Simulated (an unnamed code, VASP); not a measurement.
## KTaO3: VASP beside the unnamed code

Aim: how closely do two programs agree when they are given the same cell, functional and k mesh? The structure shown is the end of the unnamed-code relaxation below.

Main program and level: unnamed code; plane waves, with VASP 6.6.1 beside it; PBEsol.

## (1) The starting structure

Symmetry: Pm-3m, No. 221, cubic system. Conventional cell: a = 3.953 Å, b = 3.953 Å, c = 3.953 Å, α = 90.00°, β = 90.00°, γ = 90.00°. Nearest to Ta lie 6 O at 1.98 Å. K has 12 O at 2.80 Å nearest. Nearest to O lie 2 Ta at 1.98 Å and 4 K at 2.80 Å. Farther neighbours and most contacts between anions are not listed.

## (2) the unnamed code: relaxation, PBEsol

The unnamed code runs on its PAW soft_1 files.

This run makes the geometry at which the two programs are then compared.

The input, input.yaml:

```yaml
crystal:
  lattice:
    - [3.9841840061, 0.0, 0.0]
    - [0.0, 3.9841840061, 0.0]
    - [0.0, 0.0, 3.9841840061]
  atoms:
    - { symbol: Ta, position: [0.5, 0.5, 0.5] }
    - { symbol: K, position: [0.0, 0.0, 0.0] }
    - { symbol: O, position: [0.5, 0.5, 0.0] }
    - { symbol: O, position: [0.5, 0.0, 0.5] }
    - { symbol: O, position: [0.0, 0.5, 0.5] }
kpoints:
  mp_grid: { grid: [7, 7, 7] }
scf:
  occupations: { method: fermi_dirac, width: 0.02 }
hamiltonian:
  xc: pbesol
  pseudopotentials: { kind: paw, paw: { folder: soft_1 }, xc_functional: pbe }
basis:
  ecutwfc: 600
output:
  forces: true
  stress: true
relax:
  f_tol: 0.005
  max_steps: 70
  cell: { stress_tol: 0.02, p_target: 5 }
```

The run is started by

```bash
> dft run input.yaml --threads 4 --pin off --max-ram 10240MiB --backend cpu --events-out ev --progress --plain --runs-dir out
```

Numbers of over 12 decimals in the logs are rounded to 6 here.

The program printed:

```text
Engine: dft, aarch64-unknown-linux-gnu
Pseudopotentials: kind: paw
Pseudopotential: Ta, paw, valence charge 13, recommended cutoff 420 eV (normal), soft_1/Ta.paw
Pseudopotential: K, paw, valence charge 9, recommended cutoff 420 eV (normal), soft_1/K.paw
Pseudopotential: O, paw, valence charge 6, recommended cutoff 420 eV (normal), soft_1/O.paw
Functional definition: PBEsol
  exchange = pbesol_x
  correlation = pbesol_c
Crystal: 5 atoms, lattice volume = 63.244 Å³
Basis set: ecut = 600 eV, 2103 PW (Γ), exchange–correlation on 64×64×64 points (8 copies of the dense FFT grid, shifted against one another)
Bands: 25, of which v1, the nominal top of the filled ones, is band 20 counted from 1 (19 counted from 0)
Symmetry: 48 space group operations
Space group: Pm-3m (ITA 221), of the structure as read, at distance tolerance 4.0e-5 Å
k-points: 20 of 343
Non-local potential: Ta, projectors of the file, l = 0: 3, l = 1: 2, l = 2: 2, l = 3: 1
Non-local potential: K, projectors of the file, l = 0: 3, l = 1: 2, l = 2: 2
Non-local potential: O, projectors of the file, l = 0: 2, l = 1: 2, l = 2: 1
PAW form: soft (Blöchl's): semilocal exchange-correlation on the pseudo side does not see the compensation charge
PAW frozen core: Ta, regenerated for the run's functional, and the local potential with it (the file was generated under x = pbe(κ = 0.804, μ = 0.219515), c = pbe(β = 0.066725))
PAW frozen core: K, regenerated for the run's functional, and the local potential with it (the file was generated under x = pbe(κ = 0.804, μ = 0.219515), c = pbe(β = 0.066725))
PAW frozen core: O, regenerated for the run's functional, and the local potential with it (the file was generated under x = pbe(κ = 0.804, μ = 0.219515), c = pbe(β = 0.066725))
PAW one-centre angular grid: Ta, 590 points (default); XC on 64 Gauss nodes
PAW one-centre angular grid: K, 110 points (default); XC on 64 Gauss nodes
PAW one-centre angular grid: O, 110 points (default); XC on 64 Gauss nodes
Initial density: superposition of atomic densities (chi_scale 0.1, normalization cell, long waves kept (reshape's long-wave potential 0.00 eV rms))
Initial wavefunctions: pseudopotential atomic-orbital guess
Functional: x = pbesol(κ = 0.804, μ = 0.123457), c = pbesol(β = 0.046)
SCF iter   1: F=—  HF=-13012.492752 eV  |F-HF|=—  |Δ(HF+E_count)|=         —  Δρ=5.50e-2  dr2=1.71e0  ethr=3.10e-3  ⟨swp⟩=6.8  Hψ=2539  notcnv=0
preconditioner: auto → Resta (q_TF=auto, 2.528 Å⁻¹)  ε∞=4.5  [insulator: Δε(μ)=2.531 eV  Ē_g=13.690 eV  σ=0.020 eV  W_gap=1.00  n_scr=18 (ndim 8)  ℏωp=25.6 eV  f_vac=0.000  D(μ)=0.00/eV (n_scr^D=0)  ε∞_Penn≈4.5]
SCF iter   2: F=—  HF=-13012.144616 eV  |F-HF|=—  |Δ(HF+E_count)|=   3.48e-1  Δρ=2.88e-2  dr2=4.81e-1  ethr=3.10e-3  ⟨swp⟩=2.1  Hψ=961  notcnv=0  defer=20
SCF iter   3: F=—  HF=-13012.041983 eV  |F-HF|=—  |Δ(HF+E_count)|=   1.03e-1  Δρ=5.55e-3  dr2=1.66e-2  ethr=1.20e-3  ⟨swp⟩=2.8  Hψ=895  notcnv=0  defer=20
SCF iter   4: F=—  HF=-13012.044498 eV  |F-HF|=—  |Δ(HF+E_count)|=   2.51e-3  Δρ=4.62e-3  dr2=1.13e-2  ethr=4.14e-5  ⟨swp⟩=2.8  Hψ=909  notcnv=0  defer=20
SCF iter   5: F=—  HF=-13012.042083 eV  |F-HF|=—  |Δ(HF+E_count)|=   2.42e-3  Δρ=7.80e-4  dr2=2.34e-4  ethr=2.82e-5  ⟨swp⟩=2.0  Hψ=849  notcnv=0  defer=20
SCF iter   6: F=—  HF=-13012.042211 eV  |F-HF|=—  |Δ(HF+E_count)|=   1.29e-4  Δρ=1.06e-4  dr2=5.15e-6  ethr=5.86e-7  ⟨swp⟩=2.0  Hψ=799  notcnv=0  defer=20
SCF iter   7: F=—  HF=-13012.042333 eV  |F-HF|=—  |Δ(HF+E_count)|=   1.22e-4  Δρ=1.87e-5  dr2=1.44e-7  ethr=1.29e-8  ⟨swp⟩=2.5  Hψ=852  notcnv=0  defer=19
SCF iter   8: F=-13012.042334 eV  HF=-13012.042334 eV  |F-HF|=7.12e-9  |Δ(HF+E_count)|=   5.73e-7  Δρ=2.89e-6  dr2=4.63e-9  ethr=2.50e-10  ⟨swp⟩=4.0  Hψ=1663  notcnv=0
SCF 1 converged in 8 iterations: F = -13012.042334 eV  dr2 = 4.63e-9
  greatest PAW one-centre occupation: 0.999 electrons in one spin orbital (limit 2), on the Ta atom at site 0 (counted from 0), in its partial waves of l = 0
relax step   1: F+E_penalty+E_count = -13012.04233390 eV  Δ(F+E_penalty+E_count) = +0.000e0 eV  max|allowed force component| = 1.731e-28 eV/Å  Δτ_max = 0.0000 Å  P = -0.001 GPa  Ω = 63.244 Å³  (8 SCF iters, dr2 threshold 1.00e-7 eV, accepted)
[...]
relax step   2: F+E_penalty+E_count = -13012.00597970 eV  Δ(F+E_penalty+E_count) = +3.635e-2 eV  max|allowed force component| = 6.331e-30 eV/Å  Δτ_max = 0.0000 Å  P = +6.477 GPa  Ω = 61.389 Å³  energy of the carried Pulay correction = +1.375e-4 eV  (5 SCF iters, dr2 threshold 5.00e-7 eV, accepted)
[...]
relax step   3: F+E_penalty+E_count = -13012.02066787 eV  Δ(F+E_penalty+E_count) = -1.469e-2 eV  max|allowed force component| = 1.809e-29 eV/Å  Δτ_max = 0.0000 Å  P = +4.943 GPa  Ω = 61.802 Å³  energy of the carried Pulay correction = +1.065e-4 eV  (5 SCF iters, dr2 threshold 5.00e-7 eV, accepted)
[...]
relax step   4: F+E_penalty+E_count = -13012.02019006 eV  Δ(F+E_penalty+E_count) = +4.778e-4 eV  max|allowed force component| = 2.193e-29 eV/Å  Δτ_max = 0.0000 Å  P = +4.999 GPa  Ω = 61.787 Å³  energy of the carried Pulay correction = +1.077e-4 eV  (4 SCF iters, dr2 threshold 8.10e-9 eV, accepted)
[...]
relax step   5: F+E_penalty+E_count = -13012.02008639 eV  Δ(F+E_penalty+E_count) = +1.037e-4 eV  max|allowed force component| = 3.240e-29 eV/Å  Δτ_max = 0.0000 Å  P = +4.998 GPa  Ω = 61.787 Å³  stress off target by 1.60e-3 GPa  SCF on the basis re-selected at this cell (its energy is not comparable with the rows above)  (6 SCF iters)
basis re-selected at this cell: Δ(F+E_penalty+E_count) = +1.037e-4 eV, ΔP = -0.001 GPa vs the last step (what re-selecting the basis moved, of the pressure what is left beyond the Pulay correction that the steps carried, after the strain that the cell walked since its last selection, with what the two solves' SCF thresholds leave and, on support functions, any second-order correction that the steps lacked; it is no m [...]
SCF converged after 6 iterations
Free energy (F): -13012.020086 eV
Harris-Foulkes:  -13012.020086 eV  (|F-HF|=1.82e-12)
Internal energy: -13012.020086 eV  (E = F + TS)
E sigma→0 (E₀):  -13012.020086 eV
Fermi energy:    10.033251 eV
--- Per-component energies (eV) ---
  E_band       = -243.701857
  E_kinetic    = 1150.523597
  E_local      = -2180.387820  (includes V_loc(G=0)·N_el)
  E_nonlocal   = 165.571134
  E_hartree    = 778.282249
  E_xc         = -664.974547
  E_vxc        = -670.321104  (∫ρ·V_xc dr)
  E_paw        = -9415.179174  (= ΣΔE_a)
  E_vpaw       = -265.652779  (= ΣTr[D̂ρ^β])
  E_aug_tail   = 0.000620  (compensation charges beyond the density's cutoff)
  E_ewald      = -2846.283607
  E_core_change = 0.427462  (= ΣΔE_core)
  E_smearing   = -0.000000  (= −TS)
  E_closure    = 0.000000  (closes the sum)
  Σ components = -13012.020086   (vs F -13012.020086, Δ=0.00e0)
--- Forces (eV/Å), atoms counted from 1 ---
  atom   1  Ta    -0.00000000    -0.00000000     0.00000000
  atom   2  K     -0.00000000    -0.00000000    -0.00000000
  atom   3  O     -0.00000000     0.00000000     0.00000000
  atom   4  O     -0.00000000    -0.00000000     0.00000000
  atom   5  O     -0.00000000     0.00000000     0.00000000
  max |Σ_I F_I| component: 8.94e-29 eV/Å
--- Stress (GPa, compression-positive) ---
        4.998400      -0.000000      -0.000000
       -0.000000       4.998400       0.000000
       -0.000000       0.000000       4.998400
  P = ⅓ Tr σ = 4.9984 GPa (49.984 kbar)
--- Relaxed structure (4 steps of the walk, 4 accepted, 1 SCFs on fresh bases) ---
  F+E_penalty+E_count = -13012.02008639 eV   max|allowed force component| = 3.240e-29 eV/Å   (the final SCF, on the basis selected at the relaxed cell)
  cell:  # Å, volume = 61.7866 Å³
    - [3.953345, 0, 0]
    - [0, 3.953345, 0]
    - [0, 0, 3.953345]
  atoms:
    - { symbol: Ta, position: [0.500000, 0.500000, 0.500000] }
    - { symbol: K, position: [0, 0, 0] }
    - { symbol: O, position: [0.500000, 0.500000, 0] }
    - { symbol: O, position: [0.500000, 0, 0.500000] }
    - { symbol: O, position: [0, 0.500000, 0.500000] }
```

Together with a second run for the bands (not shown), it took 6.4 s on 4 threads of Arm Neoverse V1, shared host.

## (3) VASP: single point, PBEsol, pair 1

The same cell, functional, mesh and smearing now go to VASP, with its own data sets.

Lines of VASP's logs that name or quote its potential files are left out.

The input, INCAR:

```
SYSTEM = KTaO3
PREC = Accurate
ENCUT = 600
EDIFF = 1E-06
NELM = 120
ISMEAR = -1
SIGMA = 0.02
LREAL = .FALSE.
ALGO = Normal
GGA = PS
NBANDS = 25
LASPH = .TRUE.
LORBIT = 11
LWAVE = .FALSE.
LCHARG = .FALSE.
ISIF = 2
GGA_COMPAT = .FALSE.
EFERMI = MIDGAP
KPAR = 2
```

The input, POSCAR:

```
KTaO3
1.0
    3.9533445833      0.0000000000      0.0000000000
    0.0000000000      3.9533445833      0.0000000000
    0.0000000000      0.0000000000      3.9533445833
Ta K O
1 1 3
Direct
    0.5000000000      0.5000000000      0.5000000000
    0.0000000000      0.0000000000      0.0000000000
    0.5000000000      0.5000000000      0.0000000000
    0.5000000000      0.0000000000      0.5000000000
    0.0000000000      0.5000000000      0.5000000000
```

The input, KPOINTS:

```
Automatic mesh
0
Gamma
7 7 7
0 0 0
```

Potentials, in the order of the species: Ta_pv, K_sv and O (PBE family, release 64).

The run is started by

```bash
> mpirun -np 2 vasp_std
```

The program printed:

```text
[banner, memory and clock lines left out]
running    2 mpi-ranks, on    1 nodes
 distrk:  each k-point on    1 cores,    2 groups
 distr:  one band on    1 cores,    1 groups

 POSCAR found type information on POSCAR TaK O
 POSCAR found :  3 types and       5 ions
|                                                                             |
|               ----> ADVICE to this user running VASP <----                  |
|                                                                             |
|     You enforced a specific xc type in the INCAR file but a different       |
|     [... a line on the potential file left out ...]
|     I HOPE YOU KNOW WHAT YOU ARE DOING!                                     |
|                                                                             |

 LDA part: xc-table for (Slater+PW92), standard interpolation
 POSCAR, INCAR and KPOINTS ok, starting setup
 FFT: planning ... GRIDC
 FFT: planning ... GRID_SOFT
 FFT: planning ... GRID
 WAVECAR not read
 entering main loop
       N       E                     dE             d eps       ncg     rms          rms(c)
DAV:   1     0.355237671358E+03    0.35524E+03   -0.23492E+04  1000   0.175E+03
DAV:   2    -0.305570282504E+02   -0.38579E+03   -0.37739E+03  1178   0.453E+02
DAV:   3    -0.501176709180E+02   -0.19561E+02   -0.19488E+02  1284   0.990E+01
DAV:   4    -0.506133050399E+02   -0.49563E+00   -0.49517E+00  1719   0.131E+01
DAV:   5    -0.506156477451E+02   -0.23427E-02   -0.23426E-02  1275   0.870E-01    0.357E+01
DAV:   6    -0.431181951520E+02    0.74975E+01   -0.34931E+01  1276   0.412E+01    0.144E+01
DAV:   7    -0.429703467597E+02    0.14785E+00   -0.19686E+00  1306   0.904E+00    0.956E+00
DAV:   8    -0.429062853481E+02    0.64061E-01   -0.34599E-01  1348   0.498E+00    0.209E+00
DAV:   9    -0.428954632670E+02    0.10822E-01   -0.30544E-02  1294   0.132E+00    0.248E-01
DAV:  10    -0.428945802331E+02    0.88303E-03   -0.77410E-03  1413   0.615E-01    0.429E-02
DAV:  11    -0.428946133857E+02   -0.33153E-04   -0.36791E-04  1415   0.137E-01    0.277E-02
DAV:  12    -0.428946324982E+02   -0.19112E-04   -0.39811E-05  1472   0.484E-02    0.845E-03
DAV:  13    -0.428946314305E+02    0.10677E-05   -0.45571E-06  1160   0.155E-02    0.612E-03
DAV:  14    -0.428946312905E+02    0.14002E-06   -0.65689E-07   960   0.609E-03
   1 F= -.42894631E+02 E0= -.42894631E+02  d E =0.000000E+00
```

OUTCAR, selected parts (step 3):

```text
ion  position               nearest neighbor table
   1  0.500  0.500  0.500-   3 1.98   4 1.98   5 1.98   3 1.98   4 1.98   5 1.98   2 3.42   2 3.42
                             2 3.42   2 3.42   2 3.42   2 3.42   2 3.42   2 3.42
   2  0.000  0.000  0.000-   3 2.80   4 2.80   5 2.80   4 2.80   5 2.80   3 2.80   5 2.80   5 2.80
                             3 2.80   4 2.80   4 2.80   3 2.80   1 3.42   1 3.42   1 3.42   1 3.42
   3  0.500  0.500  0.000-   1 1.98   1 1.98   2 2.80   2 2.80   2 2.80   2 2.80
   4  0.500  0.000  0.500-   1 1.98   1 1.98   2 2.80   2 2.80   2 2.80   2 2.80
   5  0.000  0.500  0.500-   1 1.98   1 1.98   2 2.80   2 2.80   2 2.80   2 2.80

  LATTYP: Found a simple cubic cell.
 ALAT       =     3.9533445833

 Subroutine GETGRP returns: Found 48 space group operations
 (whereof 48 operations were pure point group operations)

The static configuration has the point symmetry O_h .

 Found     20 irreducible k-points:

   k-points           NKPTS =     20   k-points in BZ     NKDIM =     20   number of bands    NBANDS=     25

   dimension x,y,z NGX =    32 NGY =   32 NGZ =   32
   dimension x,y,z NGXF=    64 NGYF=   64 NGZF=   64

   ENCUT  =  600.0 eV  44.10 Ry    6.64 a.u.   7.90  7.90  7.90*2*pi/ulx,y,z

   NELECT =      38.0000    total number of electrons

 k-points in reciprocal lattice and weights: Automatic mesh
   0.00000000  0.00000000  0.00000000       0.003
   0.14285714  0.00000000  0.00000000       0.017
   0.28571429  0.00000000  0.00000000       0.017
   0.42857143  0.00000000  0.00000000       0.017
   0.14285714  0.14285714  0.00000000       0.035
   0.28571429  0.14285714  0.00000000       0.070
   0.42857143  0.14285714  0.00000000       0.070
   0.28571429  0.28571429  0.00000000       0.035
   0.42857143  0.28571429  0.00000000       0.070
[...]
0.42857143  0.42857143  0.28571429       0.070
   0.42857143  0.42857143  0.42857143       0.023

 average (electrostatic) potential at core
       1 -40.1201       2 -32.3230       3 -71.6897       4 -71.6897       5 -71.6897

 E-fermi :   2.8830

 k-point     1 :       0.0000    0.0000    0.0000
  band No.  band energies     occupation
    ...
     15       0.7276      2.00000
     16       0.7276      2.00000
     17       1.2353      2.00000
     18       1.2353      2.00000
     19       1.2353      2.00000
     20       3.9835      0.00000
     21       3.9835      0.00000
     22       3.9835      0.00000
     23       8.4987      0.00000
     24       8.9067      0.00000
    ...

 k-point     2 :       0.1429    0.0000    0.0000
  band No.  band energies     occupation
    ...
     15       0.4094      2.00000
     16       0.6267      2.00000
     17       0.6513      2.00000
     18       1.1337      2.00000
     19       1.1337      2.00000
     20       4.0153      0.00000
     21       4.6344      0.00000
     22       4.6344      0.00000
     23       8.8520      0.00000
     24       8.9199      0.00000
    ...

 k-point     3 :       0.2857    0.0000    0.0000
  band No.  band energies     occupation
    ...
     15      -0.1552      2.00000
     16      -0.0240      2.00000
     17       0.4119      2.00000
     18       1.0475      2.00000
     19       1.0475      2.00000
     20       4.0889      0.00000
     21       5.8848      0.00000
     22       5.8848      0.00000
     23       8.9388      0.00000
     24       9.6331      0.00000
    ...

  Total        2.2621524      2.2621524      2.2621524      0.0000000     -0.0000000     -0.0000000
  in kB       58.6595105     58.6595105     58.6595105      0.0000000     -0.0000000     -0.0000000
  external PRESSURE =      58.6595105 kB  Pullay stress =       0.0000000 kB

  energy-cutoff  :      600.00
  volume of cell :       61.79
      direct lattice vectors                 reciprocal lattice vectors
     3.953344583  0.000000000  0.000000000     0.252950376  0.000000000  0.000000000
     0.000000000  3.953344583  0.000000000     0.000000000  0.252950376  0.000000000
     0.000000000  0.000000000  3.953344583     0.000000000  0.000000000  0.252950376

 POSITION                                       TOTAL-FORCE (eV/Angst)
 -----------------------------------------------------------------------------------
      1.97667      1.97667      1.97667         0.000000      0.000000      0.000000
      0.00000      0.00000      0.00000         0.000000      0.000000      0.000000
      1.97667      1.97667      0.00000         0.000000      0.000000      0.000000
      1.97667      0.00000      1.97667         0.000000      0.000000      0.000000
      0.00000      1.97667      1.97667         0.000000      0.000000      0.000000
 -----------------------------------------------------------------------------------
    total drift:                                0.000000     -0.000000     -0.000000

  FREE ENERGIE OF THE ION-ELECTRON SYSTEM (eV)
  ---------------------------------------------------
  free  energy   TOTEN  =       -42.8946312905 eV

  energy  without entropy=      -42.8946312905  energy(sigma->0) =      -42.89463129

 total charge
# of ion       s       p       d       tot
------------------------------------------
    1        0.359   6.383   2.113   8.855
    2        1.961   5.591   0.053   7.604
    3        1.556   3.518   0.000   5.074
    4        1.556   3.518   0.000   5.074
    5        1.556   3.518   0.000   5.074
--------------------------------------------------
tot          6.987  22.529   2.166  31.682

[... 3 further parts left out ...]
```

The run ends at a pressure of 5.87 GPa.

## (4) Comparison

Known differences besides the potentials themselves: the data sets hold 40 valence electrons in the unnamed code (on its PAW soft_1 files) and 38 in VASP; the unnamed code makes its cores anew for this functional, VASP keeps those of its PBE data sets; the unnamed code's pressure holds a Pulay correction, VASP's none. Total energies have different zeros and are not compared.

The two programs side by side:

```csv
quantity,unnamed code,VASP,difference
pressure (GPa),5.00,5.87,-0.87
gap on the k mesh (eV),2.257,2.201,+0.056
```

A gap on the mesh is an upper bound, since the band edges may lie between its points; neither run holds spin-orbit coupling, which can move the band edges of a compound of Ta.

## (5) the unnamed code: relaxation, PBEsol

This run makes the geometry at which the two programs are then compared. The cell compared in this pair holds 64.56 Å³, against 61.79 Å³ for the pair before.

The structure compared here is the end of the unnamed-code relaxation.

input.yaml: that of step 2 with these lines changed.

```diff
@@ -26,2 +26,2 @@
   max_steps: 70
-  cell: { stress_tol: 0.02, p_target: 5 }
+  cell: { stress_tol: 0.02, p_target: -4 }
```

The run is started by

```bash
> dft run input.yaml --threads 4 --pin off --max-ram 10240MiB --backend cpu --events-out ev --progress --plain --runs-dir out
```

The program printed:

```text
[...]
Crystal: 5 atoms, lattice volume = 63.244 Å³
Basis set: ecut = 600 eV, 2103 PW (Γ), exchange–correlation on 64×64×64 points (8 copies of the dense FFT grid, shifted against one another)
Bands: 25, of which v1, the nominal top of the filled ones, is band 20 counted from 1 (19 counted from 0)
Symmetry: 48 space group operations
[...]
k-points: 20 of 343
[...]
P = ⅓ Tr σ = -3.9992 GPa (-39.992 kbar)
--- Relaxed structure (4 steps of the walk, 4 accepted, 1 SCFs on fresh bases) ---
[...]
cell:  # Å, volume = 64.5580 Å³
    - [4.011591, 0, 0]
    - [0, 4.011591, 0.0]
    - [0, 0.0, 4.011591]
  atoms:
    - { symbol: Ta, position: [0.5, 0.5, 0.5] }
    - { symbol: K, position: [0, 0, 0] }
    - { symbol: O, position: [0.5, 0.5, 0] }
    - { symbol: O, position: [0.5, 0, 0.5] }
    - { symbol: O, position: [0, 0.5, 0.5] }
[key lines of the parts left out:]
SCF converged after 5 iterations
Free energy (F): -13012.025612 eV
Fermi energy:    9.385168 eV
```

Together with a second run for the bands (not shown), it took 6.3 s on 4 threads of Arm Neoverse V1, shared host.

(Part 1 of 2 ends here.)

[Lines on the potential files, build, host, timing and source positions are cut from VASP's logs without a mark.]

[Logs are printed without paths, hosts, clocks, repeated set-up lines and the standing remarks that a program may print on its own settings, such as how far it seeks lower states.]

[Hosts, paths, dates, database ids (printed as entryN), source tags and the programs' standing remarks are cut or masked in the printed files.]

[VASP runs that did not converge can be left out without a line of their own.]
